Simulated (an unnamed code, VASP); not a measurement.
## Cross-check of GaAs between VASP and the unnamed code

Wanted: the spread between two codes on one cell, functional and k mesh. The cell is taken from a series of runs on this material, whose earlier steps may have relaxed, scaled, displaced or heated it; both programs get it as it stands.

Method: plane waves, with VASP 6.6.1 beside it; PBEsol, in the unnamed code.

## (1) Starting point

The cell holds 2 atoms: 1 Ga and 1 As. Cell: a = 3.911 Å, b = 3.971 Å, c = 24.900 Å, α = 90.0°, β = 90.0°, γ = 119.5°. Vacuum lies along c.

## (2) the unnamed code: zone-centre phonons, PBEsol, pair 1

The unnamed code runs on its PAW soft_1 files.

Second derivatives magnify differences that forces hide, and they need a tight electronic threshold.

input.yaml

```yaml
crystal:
  lattice:
    - [3.9110916723, 0.0, 0.0]
    - [-1.9555458362, 3.4562293313, 0.0]
    - [0.0, 0.0, 24.9]
  atoms:
    - { symbol: Ga, position: [0.3344874891, 0.6689749782, 0.4133453479] }
    - { symbol: As, position: [0.6655125109, 0.3310250218, 0.3898675035] }
  periodic: [true, true, false]
kpoints:
  mp_grid: { grid: [9, 9, 1] }
hamiltonian:
  xc: pbesol
  pseudopotentials: { kind: paw, paw: { folder: soft_1 }, xc_functional: pbe }
scf:
  occupations: { method: fixed }
output:
  eigenvalues: true
phonons:
  method: dfpt
```

Command:

```bash
$ dft run input.yaml --threads 4 --pin off --max-ram 16384MiB --backend cpu --events-out ev --progress --plain --runs-dir out
```

Numbers of over 12 decimals in the logs are rounded to 6 here.

Output:

```text
zone centre: on kpoints.mp_grid the ground state, and the responses unless they are solved on pairs of k-points, stand on 25 of the mesh's 81 k-points, reduced under 2 symmetry operations, with k and −k counted as one. Each operation leaves every solved displacement unchanged or reverses it
Engine: dft, aarch64-unknown-linux-gnu
Pseudopotentials: kind: paw
Pseudopotential: Ga, paw, valence charge 13, recommended cutoff 420 eV (normal), soft_1/Ga.paw
Pseudopotential: As, paw, valence charge 15, recommended cutoff 420 eV (normal), soft_1/As.paw
Functional definition: PBEsol
  exchange = pbesol_x
  correlation = pbesol_c
Crystal: 2 atoms, lattice volume = 336.589 Å³
Basis set: ecut = 420 eV, 6639 PW (Γ), exchange–correlation on 54×54×360 points (8 copies of the dense FFT grid, shifted against one another)
Bands: 18, of which v1, the nominal top of the filled ones, is band 14 counted from 1 (13 counted from 0)
Symmetry: 2 space group operations
k-points: 25 of 81 (time reversal used)
Non-local potential: Ga, projectors of the file, l = 0: 2, l = 1: 2, l = 2: 3, l = 3: 1
Non-local potential: As, projectors of the file, l = 0: 2, l = 1: 2, l = 2: 3, l = 3: 1
PAW form: soft (Blöchl's): semilocal exchange-correlation on the pseudo side does not see the compensation charge
PAW frozen core: Ga, regenerated for the run's functional, and the local potential with it (the file was generated under x = pbe(κ = 0.804, μ = 0.219515), c = pbe(β = 0.066725))
PAW frozen core: As, regenerated for the run's functional, and the local potential with it (the file was generated under x = pbe(κ = 0.804, μ = 0.219515), c = pbe(β = 0.066725))
PAW one-centre angular grid: Ga, 590 points (default); XC on 64 Gauss nodes
PAW one-centre angular grid: As, 590 points (default); XC on 64 Gauss nodes
Initial density: superposition of atomic densities (neutral atoms: chi_scale 0, normalization atom)
Initial wavefunctions: pseudopotential atomic-orbital guess
Functional: x = pbesol(κ = 0.804, μ = 0.123457), c = pbesol(β = 0.046)
SCF iter   1: F=—  HF=-8556.212387 eV  |F-HF|=—  |Δ(HF+E_count)|=         —  Δρ=1.47e-2  dr2=1.24e0  ethr=3.10e-3  ⟨swp⟩=5.6  Hψ=2211  notcnv=0  defer=48
preconditioner: auto → none  [insulator: Δε(μ)=1.612 eV  Ē_g=14.466 eV  n_scr=14 (ndim 8)  ℏωp=8.6 eV  f_vac=0.792  ε∞_Penn≈1.4]
SCF iter   2: F=—  HF=-8556.061753 eV  |F-HF|=—  |Δ(HF+E_count)|=   1.51e-1  Δρ=8.62e-3  dr2=9.76e-1  ethr=3.10e-3  ⟨swp⟩=4.4  Hψ=1108  notcnv=0  defer=49
SCF iter   3: F=—  HF=-8555.925358 eV  |F-HF|=—  |Δ(HF+E_count)|=   1.36e-1  Δρ=5.37e-3  dr2=2.41e-1  ethr=3.10e-3  ⟨swp⟩=3.7  Hψ=946  notcnv=0  defer=49
SCF iter   4: F=—  HF=-8555.889269 eV  |F-HF|=—  |Δ(HF+E_count)|=   3.61e-2  Δρ=2.28e-3  dr2=2.47e-2  ethr=8.61e-4  ⟨swp⟩=2.7  Hψ=707  notcnv=0  defer=50
SCF iter   5: F=—  HF=-8555.884600 eV  |F-HF|=—  |Δ(HF+E_count)|=   4.67e-3  Δρ=6.75e-4  dr2=9.27e-4  ethr=8.82e-5  ⟨swp⟩=3.4  Hψ=820  notcnv=0  defer=50
SCF iter   6: F=—  HF=-8555.884763 eV  |F-HF|=—  |Δ(HF+E_count)|=   1.63e-4  Δρ=1.50e-4  dr2=2.70e-5  ethr=3.31e-6  ⟨swp⟩=2.8  Hψ=983  notcnv=0  defer=50
SCF iter   7: F=—  HF=-8555.884773 eV  |F-HF|=—  |Δ(HF+E_count)|=   1.08e-5  Δρ=4.78e-5  dr2=3.47e-6  ethr=9.64e-8  ⟨swp⟩=2.5  Hψ=863  notcnv=0  defer=50
SCF iter   8: F=—  HF=-8555.884774 eV  |F-HF|=—  |Δ(HF+E_count)|=   1.43e-7  Δρ=5.45e-6  dr2=8.60e-8  ethr=1.24e-8  ⟨swp⟩=2.5  Hψ=771  notcnv=0  defer=49
SCF iter   9: F=—  HF=-8555.884778 eV  |F-HF|=—  |Δ(HF+E_count)|=   3.89e-6  Δρ=1.48e-6  dr2=7.99e-9  ethr=3.07e-10  ⟨swp⟩=2.9  Hψ=1066  notcnv=0  defer=47
SCF iter  10: F=—  HF=-8555.884778 eV  |F-HF|=—  |Δ(HF+E_count)|=   4.73e-9  Δρ=3.03e-7  dr2=2.31e-10  ethr=2.85e-11  ⟨swp⟩=2.3  Hψ=867  notcnv=0  defer=47
SCF iter  11: F=-8555.884778 eV  HF=-8555.884778 eV  |F-HF|=9.09e-12  |Δ(HF+E_count)|=  4.73e-11  Δρ=5.22e-8  dr2=1.76e-11  ethr=1.00e-12  ⟨swp⟩=17.8  Hψ=3952  notcnv=0
SCF 1 converged in 11 iterations: F = -8555.884778 eV  dr2 = 1.76e-11
  greatest PAW one-centre occupation: 0.999 electrons in one spin orbital (limit 2), on the As atom at site 1 (counted from 0), in its partial waves of l = 2
DFPT response loops at Γ: preconditioner auto → none (the input reference at scf.mixing.eps_inf says where Resta's filter doesn't serve); β = 0.50; Broyden in place of MSR1
SCF converged after 11 iterations
Free energy (F): -8555.884778 eV
Harris-Foulkes:  -8555.884778 eV  (|F-HF|=9.09e-12)
Internal energy: -8555.884778 eV  (E = F + TS)
E sigma→0 (E₀):  -8555.884778 eV
Fermi energy:    -5.157280 eV
--- Per-component energies (eV) ---
  E_band       = -670.274367
  E_kinetic    = 208.773435
  E_local      = -32781.214192  (includes V_loc(G=0)·N_el)
  E_nonlocal   = -485.525816
  E_hartree    = 16516.170685
  E_xc         = -132.120764
  E_vxc        = -128.691385  (∫ρ·V_xc dr)
  E_paw        = -3920.781755  (= ΣΔE_a)
  E_vpaw       = -515.957309  (= ΣTr[D̂ρ^β])
  E_aug_tail   = -0.000217  (compensation charges beyond the density's cutoff)
  E_ewald      = 12036.984436
  E_core_change = 1.829409  (= ΣΔE_core)
  E_smearing   = -0.000000  (= −TS)
  E_closure    = -0.000000  (closes the sum)
  Σ components = -8555.884778   (vs F -8555.884778, Δ=0.00e0)
--- Band table (eV; the first three rows and the last of 25) ---
  k-point 0: bands = [... 10 lower, -16.5845, -7.8288, -5.3441, -5.1573, -3.7164, -1.7768 (-1.7769°), -0.2120, -0.0915]
  k-point 1: bands = [... 10 lower, -16.4638, -7.8732, -6.4489, -5.4025, -2.7337, -1.5867 (-1.5867°), -0.2710, -0.0519]
  k-point 2: bands = [... 10 lower, -16.1155, -8.8133, -6.8888, -5.9073, -2.3452, -1.5620 (-1.5620°), 0.1064, 0.4338]
  k-point 24: bands = [... 10 lower, -15.2670, -10.4942, -7.6917, -6.0234, -2.6450, -0.1355 (-0.1355°), 0.2225, 1.1798]
  ° read free of the cell's end (the report's vacuum.weakly_bound_levels)
--- Phonons (Γ-DFPT): 6 representative perturbations + reference, on 25 of 81 k-points (Σ response iterations 20) ---
  k mesh reduced under 2 symmetry operations, with k and −k counted as one. Each operation leaves every solved displacement unchanged or reverses it
  ASR residual: 6.628e-5 → 0.000e0 eV/Å²; symmetrization residual: 9.187e-6 eV/Å²
  ASR residual per site (eV/Å²): 6.63e-5 2.48e-5
  Γ frequencies (cm⁻¹): 0.00 0.00 0.00 145.13 301.04 302.53
  non-analytic LO–TO correction: not included (Born effective charges unavailable; polar crystals: no LO–TO splitting at Γ)
```

The job ended after 29 s (4 threads of Arm Neoverse V1, shared host; peak memory 1 GiB).

## (3) VASP: zone-centre phonons, PBEsol, pair 1

The same cell, functional and mesh now go to VASP, with its own data sets.

Lines of VASP's logs that name or quote its potential files are left out.

INCAR

```
SYSTEM = GaAs
PREC = Accurate
ENCUT = 500
EDIFF = 1E-08
NELM = 120
ISMEAR = 0
SIGMA = 0.01
LREAL = .FALSE.
ALGO = Normal
GGA = PS
NBANDS = 15
LORBIT = 11
LWAVE = .FALSE.
LCHARG = .FALSE.
ISIF = 2
IBRION = 8
LASPH = .TRUE.
GGA_COMPAT = .FALSE.
EFERMI = MIDGAP
NELMDL = -8
KPAR = 2
```

POSCAR

```
GaAs
1.0
    3.9110916723      0.0000000000      0.0000000000
   -1.9555458362      3.4562293313      0.0000000000
    0.0000000000      0.0000000000     24.9000000000
Ga As
1 1
Direct
    0.3344874891      0.6689749782      0.4133453479
    0.6655125109      0.3310250218      0.3898675035
```

KPOINTS

```
Automatic mesh
0
Gamma
9 9 1
0 0 0
```

The projector-augmented-wave data sets are Ga_d and As (PBE family, release 64).

Command:

```bash
$ mpirun -np 2 vasp_std
```

Output:

```text
[banner, memory and clock lines left out]
running    2 mpi-ranks, on    1 nodes
 distrk:  each k-point on    1 cores,    2 groups
 distr:  one band on    1 cores,    1 groups

 POSCAR found type information on POSCAR GaAs
 POSCAR found :  2 types and       2 ions
|                                                                             |
|               ----> ADVICE to this user running VASP <----                  |
|                                                                             |
|     You enforced a specific xc type in the INCAR file but a different       |
|     [... a line on the potential file left out ...]
|     I HOPE YOU KNOW WHAT YOU ARE DOING!                                     |
|                                                                             |

 LDA part: xc-table for (Slater+PW92), standard interpolation
 POSCAR, INCAR and KPOINTS ok, starting setup
 FFT: planning ... GRIDC
 FFT: planning ... GRID_SOFT
 FFT: planning ... GRID
 WAVECAR not read
 entering main loop
       N       E                     dE             d eps       ncg     rms          rms(c)
DAV:   1     0.770186472731E+02    0.77019E+02   -0.70276E+03   910   0.845E+02
DAV:   2    -0.811725725863E+00   -0.77830E+02   -0.74417E+02   941   0.172E+02
DAV:   3    -0.818369988246E+01   -0.73720E+01   -0.73313E+01   983   0.550E+01
DAV:   4    -0.848609366441E+01   -0.30239E+00   -0.30205E+00  1099   0.121E+01
DAV:   5    -0.848967692308E+01   -0.35833E-02   -0.35823E-02   992   0.115E+00
DAV:   6    -0.848978699138E+01   -0.11007E-03   -0.11007E-03  1121   0.212E-01
DAV:   7    -0.848978767612E+01   -0.68474E-06   -0.68474E-06  1014   0.174E-02
DAV:   8    -0.848978769783E+01   -0.21708E-07   -0.21687E-07  1169   0.327E-03    0.323E+00
DAV:   9    -0.817432944553E+01    0.31546E+00   -0.59604E-01  1198   0.114E+01    0.186E+00
DAV:  10    -0.811550422313E+01    0.58825E-01   -0.18420E-01  1009   0.306E+00    0.528E-01
DAV:  11    -0.810875683270E+01    0.67474E-02   -0.25268E-02   995   0.180E+00    0.210E-01
DAV:  12    -0.810673294655E+01    0.20239E-02   -0.41508E-03  1017   0.533E-01    0.889E-02
DAV:  13    -0.810651499527E+01    0.21795E-03   -0.54066E-04   967   0.210E-01    0.514E-02
DAV:  14    -0.810616114240E+01    0.35385E-03   -0.93240E-04   967   0.188E-01    0.266E-02
[...]
DAV:  22    -0.810741866830E+01   -0.12645E-04   -0.52182E-07   932   0.257E-03    0.448E-04
DAV:  23    -0.810742051087E+01   -0.18426E-05   -0.69460E-08   967   0.132E-03    0.141E-04
DAV:  24    -0.810742184264E+01   -0.13318E-05   -0.30248E-08   811   0.674E-04    0.120E-04
DAV:  25    -0.810742201865E+01   -0.17601E-06   -0.21663E-09   746   0.271E-04    0.666E-05
DAV:  26    -0.810742215548E+01   -0.13682E-06   -0.20942E-09   718   0.201E-04    0.155E-05
DAV:  27    -0.810742219021E+01   -0.34735E-07   -0.31291E-10   767   0.177E-04    0.149E-05
DAV:  28    -0.810742221103E+01   -0.20814E-07   -0.33771E-11   683   0.711E-05    0.467E-06
DAV:  29    -0.810742221333E+01   -0.23042E-08    0.27393E-10   760   0.413E-05
   1 F= -.81074222E+01 E0= -.81074222E+01  d E =0.000000E+00
 Linear response reoptimize wavefunctions to high precision
DAV:   1    -0.810742221568E+01   -0.23524E-08    0.29692E-10   732   0.284E-05
DAV:   2    -0.810742221563E+01    0.53660E-10    0.31515E-10   732   0.141E-05
 Linear response DOF=           6
 Linear response progress:
  Degree of freedom:   1/  6
       N       E                     dE             d eps       ncg     rms          rms(c)
RMM:   1    -0.166531842085E+00   -0.16653E+00   -0.14284E-02  1527   0.796E+00
RMM:   2    -0.164854953651E+00    0.16769E-02   -0.39851E-02  2354   0.144E+00    0.516E-02
RMM:   3    -0.164440625268E+00    0.41433E-03   -0.25663E-03  2478   0.348E-01    0.365E-02
RMM:   4    -0.164257407731E+00    0.18322E-03   -0.25829E-04  2540   0.126E-01    0.111E-02
RMM:   5    -0.164195579263E+00    0.61828E-04   -0.45624E-05  2533   0.500E-02    0.171E-03
RMM:   6    -0.164194790764E+00    0.78850E-06   -0.87543E-06  2619   0.215E-02    0.497E-04
RMM:   7    -0.164195585304E+00   -0.79454E-06   -0.18940E-06  2704   0.100E-02    0.131E-04
RMM:   8    -0.164194979482E+00    0.60582E-06   -0.32670E-07  2652   0.488E-03    0.591E-05
RMM:   9    -0.164194719893E+00    0.25959E-06    0.68652E-08  2649   0.251E-03    0.311E-05
RMM:  10    -0.164194901048E+00   -0.18115E-06    0.22936E-08  2740   0.132E-03    0.240E-05
RMM:  11    -0.164195006240E+00   -0.10519E-06    0.23541E-09  2624   0.702E-04    0.119E-05
RMM:  12    -0.164195042859E+00   -0.36619E-07    0.34512E-08  2679   0.380E-04    0.857E-06
RMM:  13    -0.164195118777E+00   -0.75918E-07    0.15042E-08  2627   0.212E-04    0.275E-06
RMM:  14    -0.164195117034E+00    0.17431E-08    0.10927E-08  2469   0.120E-04    0.297E-06
 first order change of Fermi-energy   0.14601E-03
 force on displaced ion       1 direction 1 : -12.269   0.004   0.000
 Linear response progress:
  Degree of freedom:   2/  6
       N       E                     dE             d eps       ncg     rms          rms(c)
RMM:   1    -0.166799629720E+00   -0.16680E+00   -0.22268E-02   932   0.786E+00
RMM:   2    -0.164691122984E+00    0.21085E-02   -0.36307E-02  1408   0.145E+00    0.519E-02
RMM:   3    -0.164648557161E+00    0.42566E-04   -0.27165E-03  1521   0.358E-01    0.365E-02
[...]
RMM:  15    -0.164407432819E+00    0.10241E-07   -0.21468E-08  1536   0.681E-05    0.185E-06
RMM:  16    -0.164407444104E+00   -0.11285E-07   -0.24770E-09  1481   0.462E-05    0.221E-06
RMM:  17    -0.164407433845E+00    0.10259E-07   -0.51257E-09  1450   0.304E-05    0.109E-06
RMM:  18    -0.164407440411E+00   -0.65659E-08   -0.43823E-09  1450   0.233E-05    0.123E-06
 first order change of Fermi-energy   0.15905E+01
 force on displaced ion       1 direction 2 :   0.000 -12.108  -0.077
 Linear response progress:
  Degree of freedom:   3/  6
       N       E                     dE             d eps       ncg     rms          rms(c)
RMM:   1    -0.173081645087E+00   -0.17308E+00    0.28151E-01   938   0.901E+00
RMM:   2    -0.175135823852E+00   -0.20542E-02   -0.22455E-02  1339   0.124E+00    0.467E-02
RMM:   3    -0.175655019974E+00   -0.51920E-03   -0.53293E-03  1430   0.461E-01    0.278E-02
RMM:   4    -0.175629960277E+00    0.25060E-04   -0.15491E-03  1550   0.191E-01    0.114E-02
RMM:   5    -0.175596080047E+00    0.33880E-04   -0.64512E-05  1588   0.541E-02    0.442E-03
RMM:   6    -0.175604436237E+00   -0.83562E-05   -0.97751E-06  1570   0.234E-02    0.179E-03
RMM:   7    -0.175610443816E+00   -0.60076E-05   -0.27477E-06  1527   0.118E-02    0.861E-04
RMM:   8    -0.175616021570E+00   -0.55778E-05   -0.97280E-07  1563   0.602E-03    0.515E-04
RMM:   9    -0.175622413145E+00   -0.63916E-05   -0.73348E-07  1538   0.332E-03    0.370E-04
RMM:  10    -0.175623727117E+00   -0.13140E-05   -0.22269E-07  1576   0.158E-03    0.184E-04
RMM:  11    -0.175624954264E+00   -0.12271E-05   -0.20074E-07  1554   0.102E-03    0.113E-04
RMM:  12    -0.175625115083E+00   -0.16082E-06   -0.11654E-07  1411   0.831E-04    0.610E-05
RMM:  13    -0.175625298083E+00   -0.18300E-06   -0.13152E-08  1484   0.441E-04    0.325E-05
RMM:  14    -0.175625064297E+00    0.23379E-06   -0.11946E-08  1450   0.260E-04    0.225E-05
RMM:  15    -0.175625106892E+00   -0.42595E-07   -0.14269E-09  1464   0.228E-04    0.151E-05
RMM:  16    -0.175625157618E+00   -0.50726E-07   -0.15999E-09  1554   0.851E-05    0.940E-06
RMM:  17    -0.175625194077E+00   -0.36459E-07    0.26177E-10  1458   0.742E-05    0.380E-06
RMM:  18    -0.175625171553E+00    0.22524E-07   -0.47952E-10  1450   0.376E-05    0.221E-06
RMM:  19    -0.175625165121E+00    0.64322E-08    0.29587E-10  1481   0.233E-05    0.121E-06
 first order change of Fermi-energy   0.22043E+01
 force on displaced ion       1 direction 3 :   0.000  -0.075  -2.785
 Linear response progress:
  Degree of freedom:   4/  6
       N       E                     dE             d eps       ncg     rms          rms(c)
RMM:   1    -0.457656112640E-01   -0.45766E-01    0.51914E-02  2788   0.166E+00
RMM:   2    -0.433008953231E-01    0.24647E-02   -0.59226E-03  2155   0.519E-01    0.867E-02
RMM:   3    -0.434772722659E-01   -0.17638E-03   -0.61093E-04  2323   0.174E-01    0.466E-02
RMM:   4    -0.437149137651E-01   -0.23764E-03   -0.10139E-04  2457   0.726E-02    0.615E-03
RMM:   5    -0.437462388248E-01   -0.31325E-04   -0.11448E-05  2590   0.235E-02    0.295E-03
RMM:   6    -0.437284165707E-01    0.17822E-04   -0.18715E-06  2514   0.850E-03    0.616E-04
RMM:   7    -0.437326359494E-01   -0.42194E-05   -0.41102E-07  2656   0.325E-03    0.451E-04
RMM:   8    -0.437327042068E-01   -0.68257E-07   -0.61751E-08  2453   0.132E-03    0.916E-05
RMM:   9    -0.437325498772E-01    0.15433E-06   -0.80420E-09  2585   0.517E-04    0.385E-05
RMM:  10    -0.437325485212E-01    0.13561E-08    0.27341E-09  2633   0.207E-04    0.143E-05
 first order change of Fermi-energy  -0.12188E-03
 force on displaced ion       2 direction 1 : -12.222   0.006  -0.001
 Linear response progress:
  Degree of freedom:   5/  6
       N       E                     dE             d eps       ncg     rms          rms(c)
RMM:   1    -0.458630529264E-01   -0.45863E-01    0.54700E-02  1637   0.168E+00
RMM:   2    -0.435845308103E-01    0.22785E-02   -0.61188E-03  1330   0.515E-01    0.883E-02
RMM:   3    -0.437351265433E-01   -0.15060E-03   -0.62601E-04  1448   0.172E-01    0.471E-02
RMM:   4    -0.439749805646E-01   -0.23985E-03   -0.11448E-04  1493   0.732E-02    0.640E-03
RMM:   5    -0.440039416099E-01   -0.28961E-04   -0.12597E-05  1547   0.253E-02    0.303E-03
RMM:   6    -0.439873483547E-01    0.16593E-04   -0.28438E-06  1513   0.963E-03    0.862E-04
RMM:   7    -0.439879512468E-01   -0.60289E-06   -0.20097E-07  1597   0.370E-03    0.452E-04
RMM:   8    -0.439897367719E-01   -0.17855E-05   -0.10178E-07  1501   0.167E-03    0.117E-04
RMM:   9    -0.439894336143E-01    0.30316E-06   -0.81910E-09  1540   0.621E-04    0.464E-05
RMM:  10    -0.439894903338E-01   -0.56719E-07   -0.14040E-08  1594   0.231E-04    0.104E-05
RMM:  11    -0.439895862238E-01   -0.95890E-07   -0.59906E-10  1613   0.103E-04    0.537E-06
RMM:  12    -0.439895776468E-01    0.85770E-08   -0.32362E-09  1561   0.455E-05    0.218E-06
 first order change of Fermi-energy  -0.15917E+01
 force on displaced ion       2 direction 2 :   0.000 -12.102  -0.077
 Linear response progress:
  Degree of freedom:   6/  6
       N       E                     dE             d eps       ncg     rms          rms(c)
RMM:   1    -0.634544029717E-01   -0.63454E-01    0.70974E-02  1560   0.116E+00
RMM:   2    -0.636905195955E-01   -0.23612E-03   -0.19592E-03  1326   0.281E-01    0.467E-02
RMM:   3    -0.636974851867E-01   -0.69656E-05   -0.26124E-04  1572   0.107E-01    0.248E-02
RMM:   4    -0.636984484465E-01   -0.96326E-06   -0.53379E-05  1588   0.468E-02    0.912E-03
RMM:   5    -0.636889254881E-01    0.95230E-05   -0.63417E-06  1613   0.157E-02    0.273E-03
RMM:   6    -0.636839757795E-01    0.49497E-05   -0.63684E-07  1565   0.498E-03    0.104E-03
RMM:   7    -0.636839673238E-01    0.84557E-08   -0.18850E-07  1621   0.205E-03    0.560E-04
RMM:   8    -0.636847892747E-01   -0.82195E-06   -0.97495E-08  1502   0.135E-03    0.305E-04
RMM:   9    -0.636847428588E-01    0.46416E-07   -0.10705E-07  1499   0.121E-03    0.212E-04
RMM:  10    -0.636848994315E-01   -0.15657E-06   -0.10303E-07  1445   0.811E-04    0.123E-04
RMM:  11    -0.636857202283E-01   -0.82080E-06   -0.61135E-08  1511   0.743E-04    0.995E-05
RMM:  12    -0.636860301430E-01   -0.30991E-06   -0.30837E-08  1460   0.415E-04    0.357E-05
RMM:  13    -0.636860226673E-01    0.74756E-08   -0.73993E-09  1516   0.208E-04    0.189E-05
 first order change of Fermi-energy  -0.22032E+01
 force on displaced ion       2 direction 3 :   0.000  -0.072  -2.765
 Linear response finished
```

Hardware: 2 MPI ranks of Intel Xeon 6975P-C (Granite Rapids), shared host.

(Continued in part 2 of 2.)

[Lines on the potential files, build, host, timing and source positions are cut from VASP's logs without a mark.]

[Logs are printed without paths, hosts, clocks, repeated set-up lines and the standing remarks that a program may print on its own settings, such as how far it seeks lower states.]

[Hosts, paths, dates, database ids (printed as entryN), source tags and the programs' standing remarks are cut or masked in the printed files.]

[VASP runs that did not converge can be left out without a line of their own.]
